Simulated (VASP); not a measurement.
# TiO2 (Anatase): time-dependent DFT spectra

Wanted: excitation energies of TiO2 (Anatase) from time-dependent DFT. No run with exact exchange ended well, so the account stays semilocal. The cell is of the anatase type, one of the forms listed for this formula. The start is a cell from a database of measured crystal structures.

Calculated with VASP 6.6.1; PBE, no spin polarisation; plane waves and PAW (Ti_sv, O), in the first sound run; inputs show where later runs differ.

## 1. The structure

The structure is tetragonal, space group I4_1/amd (No. 141). The conventional cell has a = 3.784 Å, b = 3.784 Å, c = 9.515 Å, α = 90.00°, β = 90.00°, γ = 90.00°. Ti has 6 O at 1.93 to 1.98 Å nearest. Nearest to O lie 3 Ti at 1.93 to 1.98 Å. Farther neighbours and most contacts between anions are not listed.

Coordinates:

```
Ti O
1.0
    -1.89210    1.89210    4.75730
     1.89210   -1.89210    4.75730
     1.89210    1.89210   -4.75730
Ti O
2 4
Direct
  0.00000 0.00000 0.00000
  0.75000 0.25000 0.50000
  0.20810 0.20810 0.00000
  0.95810 0.45810 0.50000
  0.54190 0.04190 0.50000
  0.79190 0.79190 0.00000
```

## 2. Relaxation

The atoms are relaxed first inside the given cell, which is kept (ISIF = 2), since band edges depend on the positions.

Input file INCAR:

```
SYSTEM = TiO2
PREC = Accurate
ENCUT = 520
EDIFF = 1E-06
NELM = 100
ISMEAR = 0
SIGMA = 0.05
LREAL = .FALSE.
ALGO = Normal
GGA = PE
NBANDS = 30
LWAVE = .FALSE.
LCHARG = .FALSE.
KPAR = 4
IBRION = 2
NSW = 60
ISIF = 2
EDIFFG = -0.01
```

Input file POSCAR:

```
TiO2
1.0
   -1.8921000000      1.8921000000      4.7573000000
    1.8921000000     -1.8921000000      4.7573000000
    1.8921000000      1.8921000000     -4.7573000000
Ti O
2 4
Direct
    0.0000000000      0.0000000000      0.0000000000
    0.7500000000      0.2500000000      0.5000000000
    0.2081000000      0.2081000000      0.0000000000
    0.9581000000      0.4581000000      0.5000000000
    0.5419000000      0.0419000000      0.5000000000
    0.7919000000      0.7919000000      0.0000000000
```

Input file KPOINTS:

```
Automatic mesh
0
Gamma
8 8 8
0 0 0
```

PAW data sets: Ti_sv and O (PBE family, release 64).

Started as:

```
> mpirun -np 4 vasp_std
```

Log:

```text
[banner, memory and clock lines left out]
running    4 mpi-ranks, on    1 nodes
 distrk:  each k-point on    1 cores,    4 groups
 distr:  one band on    1 cores,    1 groups

 POSCAR found type information on POSCAR TiO
 POSCAR found :  2 types and       6 ions
 LDA part: xc-table for (Slater+PW92), standard interpolation
 POSCAR, INCAR and KPOINTS ok, starting setup
 FFT: planning ... GRIDC
 FFT: planning ... GRID_SOFT
 FFT: planning ... GRID
 WAVECAR not read
 entering main loop
       N       E                     dE             d eps       ncg     rms          rms(c)
DAV:   1     0.679375507628E+03    0.67938E+03   -0.24773E+04  3540   0.186E+03
DAV:   2     0.386066512339E+02   -0.64077E+03   -0.61068E+03  3926   0.551E+02
DAV:   3    -0.658233589143E+02   -0.10443E+03   -0.10207E+03  5148   0.205E+02
DAV:   4    -0.707942834667E+02   -0.49709E+01   -0.49642E+01  5056   0.454E+01
DAV:   5    -0.710139237271E+02   -0.21964E+00   -0.21960E+00  4904   0.754E+00    0.322E+01
DAV:   6    -0.542079826171E+02    0.16806E+02   -0.10388E+02  4588   0.978E+01    0.115E+01
DAV:   7    -0.539716074035E+02    0.23638E+00   -0.15192E+01  4554   0.321E+01    0.856E+00
DAV:   8    -0.538831989951E+02    0.88408E-01   -0.26469E+00  4212   0.163E+01    0.320E+00
DAV:   9    -0.538220224438E+02    0.61177E-01   -0.57924E-01  4998   0.668E+00    0.109E+00
DAV:  10    -0.538280268949E+02   -0.60045E-02   -0.80335E-02  4070   0.226E+00    0.524E-01
DAV:  11    -0.538237318045E+02    0.42951E-02   -0.29131E-02  4622   0.115E+00    0.118E-01
DAV:  12    -0.538237362689E+02   -0.44644E-05   -0.30020E-03  4062   0.543E-01    0.817E-02
DAV:  13    -0.538236835310E+02    0.52738E-04   -0.22676E-04  4138   0.165E-01    0.164E-02
DAV:  14    -0.538236923886E+02   -0.88576E-05   -0.56011E-05  4978   0.659E-02    0.160E-02
DAV:  15    -0.538236908237E+02    0.15649E-05   -0.21388E-05  4480   0.430E-02    0.253E-03
DAV:  16    -0.538236907844E+02    0.39273E-07   -0.77839E-07  1944   0.976E-03
   1 F= -.53823691E+02 E0= -.53823691E+02  d E =-.538237E+02
 curvature:   0.00 expect dE= 0.000E+00 dE for cont linesearch  0.000E+00
 trial: gam= 0.00000 g(F)=  0.298E-02 g(S)=  0.000E+00 ort = 0.000E+00 (trialstep = 0.100E+01)
 search vector abs. value=  0.298E-02
 bond charge predicted
       N       E                     dE             d eps       ncg     rms          rms(c)
DAV:   1    -0.538244786871E+02   -0.78786E-03   -0.82100E-01  3540   0.522E+00    0.129E-01
DAV:   2    -0.538256801263E+02   -0.12014E-02   -0.13922E-02  3978   0.780E-01    0.979E-02
DAV:   3    -0.538255903720E+02    0.89754E-04   -0.43900E-04  4818   0.135E-01    0.662E-02
DAV:   4    -0.538255347013E+02    0.55671E-04   -0.25435E-04  3846   0.124E-01    0.122E-02
DAV:   5    -0.538255373735E+02   -0.26722E-05   -0.52589E-05  3932   0.509E-02    0.827E-03
DAV:   6    -0.538255370236E+02    0.34986E-06   -0.21889E-06  2556   0.122E-02
   2 F= -.53825537E+02 E0= -.53825537E+02  d E =-.184624E-02
 trial-energy change:   -0.001846  1 .order   -0.001858   -0.002977   -0.000738
 step:   1.3440(harm=  1.3297)  dis= 0.00805  next Energy=   -53.825664 (dE=-0.197E-02)
 bond charge predicted
       N       E                     dE             d eps       ncg     rms          rms(c)
DAV:   1    -0.538255313737E+02    0.59998E-05   -0.97192E-02  3540   0.180E+00    0.432E-02
DAV:   2    -0.538256740249E+02   -0.14265E-03   -0.16496E-03  3978   0.268E-01    0.333E-02
DAV:   3    -0.538256635675E+02    0.10457E-04   -0.51535E-05  4742   0.452E-02    0.223E-02
DAV:   4    -0.538256572384E+02    0.63291E-05   -0.30292E-05  3852   0.427E-02    0.386E-03
DAV:   5    -0.538256575308E+02   -0.29243E-06   -0.61698E-06  2930   0.176E-02
   3 F= -.53825658E+02 E0= -.53825658E+02  d E =-.196675E-02
 curvature:  -0.66 expect dE=-0.148E-06 dE for cont linesearch -0.148E-06
 trial: gam= 0.00000 g(F)=  0.223E-06 g(S)=  0.000E+00 ort =-0.258E-04 (trialstep = 0.107E+01)
 search vector abs. value=  0.223E-06
 reached required accuracy - stopping structural energy minimisation
```

Wall time 2.5 min (4 MPI ranks of AMD EPYC 7R43, shared host); peak memory 1.1 GiB; 10 min of CPU time.

Lines that name or quote the potential files are left out of all logs, and their timing lines are given in words.

From OUTCAR (step 2):

```text
ion  position               nearest neighbor table
   1  0.000  0.000  0.000-   5 1.93   4 1.93   5 1.93   4 1.93   3 1.98   6 1.98
   2  0.750  0.250  0.500-   6 1.93   3 1.93   6 1.93   3 1.93   4 1.98   5 1.98
   3  0.208  0.208  0.000-   2 1.93   2 1.93   1 1.98
   4  0.958  0.458  0.500-   1 1.93   1 1.93   2 1.98
   5  0.542  0.042  0.500-   1 1.93   1 1.93   2 1.98
   6  0.792  0.792  0.000-   2 1.93   2 1.93   1 1.98

  LATTYP: Found a body centered tetragonal cell.
 ALAT       =     3.7842000000
 C/A-ratio  =     2.5142962846

 Subroutine GETGRP returns: Found 16 space group operations
 (whereof  8 operations were pure point group operations)

The static configuration has the point symmetry D_2d.
 The point group associated with its full space group is D_4h.

 Found     59 irreducible k-points:

   k-points           NKPTS =     59   k-points in BZ     NKDIM =     59   number of bands    NBANDS=     30

   dimension x,y,z NGX =    42 NGY =   42 NGZ =   42
   dimension x,y,z NGXF=    84 NGYF=   84 NGZF=   84

   ENCUT  =  520.0 eV  38.22 Ry    6.18 a.u.  10.15 10.15 10.15*2*pi/ulx,y,z

   NELECT =      48.0000    total number of electrons

 k-points in reciprocal lattice and weights: Automatic mesh
   0.00000000  0.00000000  0.00000000       0.002
   0.12500000  0.00000000  0.00000000       0.016
   0.25000000  0.00000000  0.00000000       0.016
   0.37500000  0.00000000 -0.00000000       0.016
   0.50000000  0.00000000  0.00000000       0.008
   0.12500000  0.12500000  0.00000000       0.016
   0.25000000  0.12500000 -0.00000000       0.031
   0.37500000  0.12500000  0.00000000       0.031
   0.50000000  0.12500000 -0.00000000       0.031
[...]
-0.37500000 -0.37500000  0.37500000       0.004
   0.50000000  0.50000000  0.50000000       0.002

 average (electrostatic) potential at core
       1 -77.1258       2 -77.1258       3 -70.3120       4 -70.3120       5 -70.3120
       6 -70.3120

 E-fermi :   3.7365

 k-point     1 :       0.0000    0.0000    0.0000
  band No.  band energies     occupation
    ...
     20       2.6331      2.00000
     21       2.6346      2.00000
     22       2.6346      2.00000
     23       2.9303      2.00000
     24       2.9303      2.00000
     25       5.4960      0.00000
     26       6.2337      0.00000
     27       7.3330      0.00000
     28       7.3330      0.00000
     29       7.3736      0.00000
    ...

 k-point     2 :       0.1250    0.0000    0.0000
  band No.  band energies     occupation
    ...
     20       2.2849      2.00000
     21       2.5267      2.00000
     22       2.6345      2.00000
     23       2.7212      2.00000
     24       2.9491      2.00000
     25       5.8511      0.00000
     26       6.2949      0.00000
     27       6.9540      0.00000
     28       7.1317      0.00000
     29       7.2935      0.00000
    ...

 k-point     3 :       0.2500    0.0000    0.0000
  band No.  band energies     occupation
    ...
     20       1.7346      2.00000
     21       2.0487      2.00000
     22       2.6040      2.00000
     23       2.6094      2.00000
     24       2.8796      2.00000
     25       6.3529      0.00000
     26       6.6227      0.00000
     27       6.6959      0.00000
     28       6.9734      0.00000
     29       7.2303      0.00000
    ...

  Total        2.3289044      2.3289044      2.2772254      0.0000000      0.0000000      0.0000000
  in kB       54.7713615     54.7713615     53.5559702      0.0000000      0.0000000      0.0000000
  external PRESSURE =      54.3662310 kB  Pullay stress =       0.0000000 kB

  energy-cutoff  :      520.00
  volume of cell :       68.13
      direct lattice vectors                 reciprocal lattice vectors
    -1.892100000  1.892100000  4.757300000     0.000000000  0.264256646  0.105101633
     1.892100000 -1.892100000  4.757300000     0.264256646  0.000000000  0.105101633
     1.892100000  1.892100000 -4.757300000     0.264256646  0.264256646  0.000000000

 POSITION                                       TOTAL-FORCE (eV/Angst)
 -----------------------------------------------------------------------------------
      0.00000      0.00000      0.00000         0.000000      0.000000     -0.000000
      0.00000      1.89210      2.37865         0.000000      0.000000      0.000000
      0.00000      0.00000      1.98804         0.000000      0.000000     -0.001076
     -0.00000      1.89210      4.36669         0.000000      0.000000     -0.001076
      0.00000      1.89210      0.39061        -0.000000     -0.000000      0.001076
      0.00000      0.00000      7.52656        -0.000000     -0.000000      0.001076
 -----------------------------------------------------------------------------------
    total drift:                               -0.000000      0.000000     -0.000000

  FREE ENERGIE OF THE ION-ELECTRON SYSTEM (eV)
  ---------------------------------------------------
  free  energy   TOTEN  =       -53.8256575308 eV

  energy  without entropy=      -53.8256575308  energy(sigma->0) =      -53.82565753

 reached required accuracy - stopping structural energy minimisation

[... 3 further parts left out ...]
```

LASPH is off, so gradient terms of the non-spherical density inside the spheres are left out; for open d or f shells this can shift gaps and moments. The run keeps the 16 symmetry operations of its start, so it cannot find a distortion of lower symmetry.

Step by step:

| step | energy less that of the first step (eV) | largest force (eV/Å) |
| --- | --- | --- |
| 1 | 0.0000 | 0.1242 |
| 2 | -0.0018 | 0.0308 |
| 3 | -0.0020 | 0.0011 |

The relaxed structure:

```xyz
6
Lattice="-1.8921 1.8921 4.7573 1.8921 -1.8921 4.7573 1.8921 1.8921 -4.7573" Properties=species:S:1:pos:R:3 pbc="T T T"
Ti    0.0000    0.0000    0.0000
Ti    0.0000    1.8921    2.3786
O     0.0000    0.0000    1.9880
O     0.0000    1.8921    4.3667
O     0.0000    1.8921    0.3906
O     0.0000    0.0000    7.5266
```

This step gave:

```
free energy (TOTEN) : -53.8257 eV
Fermi energy        : 3.736 eV
pressure            : 5.437 GPa
```

At PBE, with these data sets, the largest force is down to 0.0011 eV/Å.

## 3. Ground state at PBE

The orbitals come from a self-consistent PBE run. EDIFF is tight for accurate orbitals, and a narrow smearing avoids fractional occupations.

Input file INCAR:

```
SYSTEM = TiO2
PREC = Accurate
ENCUT = 420
EDIFF = 1E-08
NELM = 100
ISMEAR = 0
SIGMA = 0.01
LREAL = .FALSE.
ALGO = Normal
GGA = PE
NBANDS = 30
LORBIT = 11
LWAVE = .TRUE.
LCHARG = .FALSE.
KPAR = 4
```

Input file POSCAR:

```
TiO2
1.0
   -1.8921000000      1.8921000000      4.7573000000
    1.8921000000     -1.8921000000      4.7573000000
    1.8921000000      1.8921000000     -4.7573000000
Ti O
2 4
Direct
    0.0000000000      0.0000000000      0.0000000000
    0.7500000000      0.2500000000      0.5000000000
    0.2089464488      0.2089464488      0.0000000000
    0.9589464488      0.4589464488      0.5000000000
    0.5410535512      0.0410535512      0.5000000000
    0.7910535512      0.7910535512      0.0000000000
```

Input file KPOINTS:

```
Automatic mesh
0
Gamma
6 6 6
0 0 0
```

Started as:

```
> mpirun -np 4 vasp_std
```

Log:

```text
[... set-up lines as in an earlier step ...]
 entering main loop
       N       E                     dE             d eps       ncg     rms          rms(c)
DAV:   1     0.618191100238E+03    0.61819E+03   -0.22037E+04  1808   0.162E+03
DAV:   2     0.229737738950E+02   -0.59522E+03   -0.56434E+03  2048   0.505E+02
DAV:   3    -0.666299918602E+02   -0.89604E+02   -0.88724E+02  2676   0.190E+02
DAV:   4    -0.707733268567E+02   -0.41433E+01   -0.41395E+01  2494   0.398E+01
DAV:   5    -0.709502515415E+02   -0.17692E+00   -0.17690E+00  2410   0.637E+00    0.321E+01
DAV:   6    -0.541805505578E+02    0.16770E+02   -0.10158E+02  2316   0.965E+01    0.112E+01
DAV:   7    -0.540123720292E+02    0.16818E+00   -0.15069E+01  2354   0.317E+01    0.851E+00
DAV:   8    -0.539002560271E+02    0.11212E+00   -0.23857E+00  2152   0.154E+01    0.306E+00
DAV:   9    -0.538557066444E+02    0.44549E-01   -0.50792E-01  2618   0.612E+00    0.102E+00
DAV:  10    -0.538608638744E+02   -0.51572E-02   -0.74374E-02  1970   0.207E+00    0.528E-01
DAV:  11    -0.538565561269E+02    0.43077E-02   -0.28581E-02  2416   0.117E+00    0.122E-01
DAV:  12    -0.538565424362E+02    0.13691E-04   -0.31493E-03  2052   0.570E-01    0.859E-02
DAV:  13    -0.538564823075E+02    0.60129E-04   -0.24892E-04  2078   0.175E-01    0.162E-02
DAV:  14    -0.538564910805E+02   -0.87730E-05   -0.53208E-05  2616   0.617E-02    0.151E-02
DAV:  15    -0.538564899526E+02    0.11280E-05   -0.18586E-05  2256   0.397E-02    0.255E-03
DAV:  16    -0.538564899205E+02    0.32067E-07   -0.97020E-07  2148   0.986E-03    0.163E-03
DAV:  17    -0.538564898740E+02    0.46540E-07   -0.19749E-07  2222   0.479E-03    0.961E-04
DAV:  18    -0.538564898788E+02   -0.48412E-08   -0.33603E-08  1658   0.199E-03
   1 F= -.53856490E+02 E0= -.53856490E+02  d E =-.144431-112
 writing wavefunctions
```

The job ended after 45 s (4 MPI ranks; peak memory 0.75 GiB).

From OUTCAR (step 3):

```text
 Found     30 irreducible k-points:

   k-points           NKPTS =     30   k-points in BZ     NKDIM =     30   number of bands    NBANDS=     30

   dimension x,y,z NGX =    36 NGY =   36 NGZ =   36
   dimension x,y,z NGXF=    72 NGYF=   72 NGZF=   72

   ENCUT  =  420.0 eV  30.87 Ry    5.56 a.u.   9.12  9.12  9.12*2*pi/ulx,y,z

   NELECT =      48.0000    total number of electrons

 E-fermi :   3.5395

 k-point     1 :       0.0000    0.0000    0.0000
  band No.  band energies     occupation
    ...
     20       2.6318      2.00000
     21       2.6318      2.00000
     22       2.6323      2.00000
     23       2.9271      2.00000
     24       2.9271      2.00000
     25       5.4949      0.00000
     26       6.2320      0.00000
     27       7.3309      0.00000
     28       7.3309      0.00000
     29       7.3723      0.00000
    ...

 k-point     2 :       0.1667   -0.0000    0.0000
  band No.  band energies     occupation
    ...
     20       2.0777      2.00000
     21       2.3867      2.00000
     22       2.6287      2.00000
     23       2.6617      2.00000
     24       2.9341      2.00000
     25       6.0590      0.00000
     26       6.3461      0.00000
     27       6.8131      0.00000
     28       7.0464      0.00000
     29       7.2705      0.00000
    ...

  Total        0.7352304      0.7352304      0.6670930      0.0000000     -0.0000000      0.0000000
  in kB       17.2912071     17.2912071     15.6887480      0.0000000     -0.0000000      0.0000000
  external PRESSURE =      16.7570541 kB  Pullay stress =       0.0000000 kB

  energy-cutoff  :      420.00
  volume of cell :       68.13
      direct lattice vectors                 reciprocal lattice vectors
    -1.892100000  1.892100000  4.757300000     0.000000000  0.264256646  0.105101633
     1.892100000 -1.892100000  4.757300000     0.264256646  0.000000000  0.105101633
     1.892100000  1.892100000 -4.757300000     0.264256646  0.264256646  0.000000000

 POSITION                                       TOTAL-FORCE (eV/Angst)
 -----------------------------------------------------------------------------------
      0.00000      0.00000      0.00000         0.000000      0.000000     -0.000000
      0.00000      1.89210      2.37865         0.000000      0.000000     -0.000000
      0.00000      0.00000      1.98804        -0.000000      0.000000      0.002057
      0.00000      1.89210      4.36669         0.000000     -0.000000      0.002057
     -0.00000      1.89210      0.39061         0.000000     -0.000000     -0.002057
      0.00000      0.00000      7.52656        -0.000000      0.000000     -0.002057
 -----------------------------------------------------------------------------------
    total drift:                                0.000000      0.000000      0.000000

  FREE ENERGIE OF THE ION-ELECTRON SYSTEM (eV)
  ---------------------------------------------------
  free  energy   TOTEN  =       -53.8564898788 eV

  energy  without entropy=      -53.8564898788  energy(sigma->0) =      -53.85648988

 total charge
# of ion       s       p       d       tot
------------------------------------------
    1        2.223   6.300   1.751  10.275
    2        2.223   6.300   1.751  10.275
    3        1.591   3.514   0.000   5.105
    4        1.591   3.514   0.000   5.105
    5        1.591   3.514   0.000   5.105
    6        1.591   3.514   0.000   5.105
--------------------------------------------------
tot         10.810  26.657   3.502  40.969

[... 3 parts as in an earlier step ...]

[... 7 further parts left out ...]
```

The gap is read on the k-mesh alone, so it is an upper bound where the band edges lie off the mesh.

This step gave:

```yaml
free_energy_toten: -53.8565 eV
fermi_energy: 3.539 eV
pressure: 1.676 GPa
gap_on_the_k_mesh: 2.114 eV
least_direct_gap_on_the_k_mesh: 2.450 eV
```

[end of part 1 of 3]

[Lines on the potential files, build, host, timing and source positions are cut from VASP's logs without a mark.]

[Logs are printed without paths, hosts, clocks, repeated set-up lines and the standing remarks that a program may print on its own settings, such as how far it seeks lower states.]

[Hosts, paths, dates, database ids (printed as entryN), source tags and the programs' standing remarks are cut or masked in the printed files.]

[Pressures printed for these runs are not shown converged in the cutoff: they can be off by several GPa and have the wrong sign.]

[In band tables of VASP the shares of atoms and orbitals are scaled to a sum of 1 inside the atoms' spheres.]
